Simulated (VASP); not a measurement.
Output of a VASP run:

OUTCAR:
```
 ion  position               nearest neighbor table
   1  0.000  0.000  0.000-   3 2.43   3 2.43   2 2.48   2 2.48   2 2.48   2 2.48   4 2.48   4 2.48
                             4 2.48   4 2.48   3 2.53   3 2.53
   2  0.000  0.500  0.500-   4 2.43   4 2.43   1 2.48   1 2.48   1 2.48   1 2.48   3 2.48   3 2.48
                             3 2.48   3 2.48   4 2.53   4 2.53
   3  0.500  0.000  0.500-   1 2.43   1 2.43   4 2.48   4 2.48   4 2.48   4 2.48   2 2.48   2 2.48
                             2 2.48   2 2.48   1 2.53   1 2.53
   4  0.500  0.500  0.000-   2 2.43   2 2.43   3 2.48   3 2.48   3 2.48   3 2.48   1 2.48   1 2.48
                             1 2.48   1 2.48   2 2.53   2 2.53
  LATTYP: Found a base centered orthorhombic cell.
 ALAT       =     4.8556969280
 B/A-ratio  =     1.0408163265
 C/A-ratio  =     0.7215375318
 Subroutine PRICEL returns:
 Original cell was already a primitive cell.
 Subroutine GETGRP returns: Found  8 space group operations
The static configuration has the point symmetry D_2h.
The dynamic configuration has the point symmetry D_2h.
 Subroutine INISYM returns: Found  8 space group operations
 Subroutine IBZKPT returns following result:
 Found    105 irreducible k-points:

 Following reciprocal coordinates:
            Coordinates               Weight
  0.000000  0.000000  0.000000      1.000000
  0.125000  0.000000  0.000000      4.000000
  0.250000  0.000000  0.000000      4.000000
  0.375000  0.000000  0.000000      4.000000
  0.500000  0.000000  0.000000      2.000000
  0.000000  0.125000  0.000000      2.000000
  0.125000  0.125000  0.000000      8.000000
  0.250000  0.125000  0.000000      8.000000
  0.375000  0.125000  0.000000      8.000000
  0.500000  0.125000  0.000000      4.000000
  0.000000  0.250000  0.000000      2.000000
  0.125000  0.250000  0.000000      8.000000
  0.250000  0.250000  0.000000      8.000000
  0.375000  0.250000  0.000000      8.000000
  0.500000  0.250000  0.000000      4.000000
  0.000000  0.375000  0.000000      2.000000
  0.125000  0.375000  0.000000      8.000000
  0.250000  0.375000  0.000000      8.000000
  0.375000  0.375000  0.000000      8.000000
  0.500000  0.375000  0.000000      4.000000
  0.000000  0.500000  0.000000      1.000000
  0.125000  0.500000  0.000000      4.000000
  0.250000  0.500000  0.000000      4.000000
  0.375000  0.500000  0.000000      4.000000
  0.500000  0.500000  0.000000      2.000000
  0.125000  0.000000  0.125000      2.000000
  0.250000  0.000000  0.125000      4.000000
  0.375000  0.000000  0.125000      4.000000
  0.500000  0.000000  0.125000      4.000000
 -0.375000  0.000000  0.125000      4.000000
 -0.250000  0.000000  0.125000      4.000000
 -0.125000  0.000000  0.125000      2.000000
  0.125000  0.125000  0.125000      4.000000
  0.250000  0.125000  0.125000      8.000000
  0.375000  0.125000  0.125000      8.000000
  0.500000  0.125000  0.125000      8.000000
 -0.375000  0.125000  0.125000      8.000000
 -0.250000  0.125000  0.125000      8.000000
 -0.125000  0.125000  0.125000      4.000000
  0.125000  0.250000  0.125000      4.000000
   k-points           NKPTS =    105   k-points in BZ     NKDIM =    105   number of bands    NBANDS=     21
   number of dos      NEDOS =    301   number of ions     NIONS =      4
   total plane-waves  NPLWV =  21952
   dimension x,y,z NGX =    28 NGY =   28 NGZ =   28
   dimension x,y,z NGXF=    56 NGYF=   56 NGZF=   56
   ions per type =               1   3
   PREC   = accura    normal or accurate (medium, high low for compatibility)
   ISTART =      0    job   : 0-new  1-cont  2-samecut
   ICHARG =      2    charge: 1-file 2-atom 10-const
   ISPIN  =      1    spin polarized calculation?
   LNONCOLLINEAR =      F non collinear calculations
   LSORBIT =      F    spin-orbit coupling
   INIWAV =      1    electr: 0-lowe 1-rand  2-diag
   ENCUT  =  480.0 eV  35.28 Ry    5.94 a.u.   6.26  6.26  6.26*2*pi/ulx,y,z
   NELM   =    100;   NELMIN=  2; NELMDL= -5     # of ELM steps
   EDIFF  = 0.1E-06   stopping-criterion for ELM
...
```

OSZICAR:
```
       N       E                     dE             d eps       ncg     rms          rms(c)
DAV:   1     0.194042543892E+03    0.19404E+03   -0.15045E+04  4426   0.203E+03
DAV:   2    -0.169872574500E+02   -0.21103E+03   -0.20358E+03  4410   0.363E+02
DAV:   3    -0.271293352831E+02   -0.10142E+02   -0.97359E+01  4866   0.106E+02
DAV:   4    -0.273698097341E+02   -0.24047E+00   -0.23916E+00  5208   0.144E+01
DAV:   5    -0.273780792613E+02   -0.82695E-02   -0.82679E-02  5339   0.256E+00    0.196E+01
DAV:   6    -0.271948936844E+02    0.18319E+00   -0.55793E+01  5010   0.122E+02    0.170E+01
DAV:   7    -0.237120322642E+02    0.34829E+01   -0.16383E+01  4892   0.675E+01    0.411E+00
DAV:   8    -0.236794057993E+02    0.32626E-01   -0.70970E-01  5239   0.956E+00    0.191E+00
DAV:   9    -0.236941956431E+02   -0.14790E-01   -0.22242E-01  5810   0.169E+01    0.244E+00
DAV:  10    -0.236512144874E+02    0.42981E-01   -0.89577E-02  5825   0.106E+01    0.486E-01
DAV:  11    -0.236501596611E+02    0.10548E-02   -0.11065E-02  5336   0.104E+00    0.195E-01
DAV:  12    -0.236500569769E+02    0.10268E-03   -0.10421E-03  6266   0.878E-01    0.679E-02
DAV:  13    -0.236500308523E+02    0.26125E-04   -0.18348E-04  5556   0.333E-01    0.185E-02
DAV:  14    -0.236500264832E+02    0.43690E-05   -0.21582E-05  5291   0.698E-02    0.816E-03
DAV:  15    -0.236500261370E+02    0.34622E-06   -0.33424E-06  6414   0.239E-02    0.305E-03
DAV:  16    -0.236500255754E+02    0.56164E-06   -0.26150E-07  4082   0.807E-03    0.813E-04
DAV:  17    -0.236500255103E+02    0.65094E-07   -0.33379E-08  2545   0.253E-03
   1 F= -.23650026E+02 E0= -.23650447E+02  d E =0.126355E-02
```

File OUTCAR:
```
------------------------ aborting loop because EDIFF is reached ----------------------------------------
  FORCE on cell =-STRESS in cart. coord.  units (eV):
  Direction    XX          YY          ZZ          XY          YZ          ZX
  --------------------------------------------------------------------------------------
  Total        0.2955190      0.1131505      0.2955190      0.0000000      0.0000000     -1.4037508
  in kB       11.0138285      4.2170536     11.0138285      0.0000000      0.0000000    -52.3170014
  external PRESSURE =       8.7482369 kB  Pullay stress =       0.0000000 kB
  volume of cell :       42.99
      direct lattice vectors                 reciprocal lattice vectors
     3.503567577  0.000000000  0.070071352     0.285537567  0.000000000 -0.005710751
     0.000000000  3.503567577  0.000000000     0.000000000  0.285423352  0.000000000
     0.070071352  0.000000000  3.503567577    -0.005710751  0.000000000  0.285537567
 POSITION                                       TOTAL-FORCE (eV/Angst)
 -----------------------------------------------------------------------------------
      0.00000      0.00000      0.00000        -0.000000      0.000000      0.000000
      0.03504      1.75178      1.75178         0.000000      0.000000      0.000000
      1.78682      0.00000      1.78682        -0.000000      0.000000      0.000000
      1.75178      1.75178      0.03504        -0.000000      0.000000      0.000000
 -----------------------------------------------------------------------------------
    total drift:                                0.000000      0.000000      0.000000
  FREE ENERGIE OF THE ION-ELECTRON SYSTEM (eV)
  ---------------------------------------------------
  free  energy   TOTEN  =       -23.6500255103 eV

  energy  without entropy=      -23.6512890652  energy(sigma->0) =      -23.65044670
```
(Selected blocks of OUTCAR.)

**POSCAR**
```
Ni3Si
1
    3.5035675767     0.0000000000     0.0700713515
    0.0000000000     3.5035675767     0.0000000000
    0.0700713515     0.0000000000     3.5035675767
Si Ni
1 3
Direct
  0.0000000000   0.0000000000   0.0000000000
  0.0000000000   0.5000000000   0.5000000000
  0.5000000000   0.0000000000   0.5000000000
  0.5000000000   0.5000000000   0.0000000000
```

**Question.** Write an INCAR and KPOINTS that could have produced this output.

**Answer.** One answer among several that fit: the input of the run itself, PBE GGA, plane waves, VASP's PBE PAW potentials (set 64).

KPOINTS:
```
Automatic mesh
0
Gamma
8 8 8
```

**INCAR**
```
SYSTEM = Ni3Si
PREC = Accurate
ENCUT = 480
EDIFF = 1E-7
NELM = 100
ALGO = Normal
LREAL = .FALSE.
LASPH = .TRUE.
ISMEAR = 1
SIGMA = 0.1
GGA = PE
LMAXMIX = 4
LWAVE = .FALSE.
LCHARG = .FALSE.
ISIF = 2
```

POTCAR, in this order: Si Ni (PBE.64 set). Program: vasp_std.

The compound is Ni3Si in the L1_2 structure. This cell was strained or had an atom moved on purpose. The run is not spin-polarised, so no magnetic state was tried.
